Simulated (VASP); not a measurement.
Data:

```xyz
3
Lattice="0.0000 3.7297 3.7297 3.5805 0.0000 3.7297 3.5805 3.7297 0.0000" Properties=species:S:1:pos:R:3 pbc="T T T"
K      1.7903     1.8649     1.8649
K      5.3708     5.5946     5.5946
S      0.0000     0.0000     0.0000
```

The numbers are results of PBE GGA, VASP's PBE PAW potentials (set 64) (plane waves; VASP), not measurements. Run with 480 eV cut-off, 6×6×6 Γ-centred mesh, Gaussian smearing of 0.050 eV, potentials K_sv S.

Task: Give the stress tensor in GPa (positive for a compressed cell).

Result: 
```
1.50  0.00  0.00
0.00  0.55  0.00
0.00  0.00  0.55
```
The pressure is its mean diagonal, 0.87 GPa.

The compound is K2S in the antifluorite structure. This cell was strained or had an atom moved on purpose.
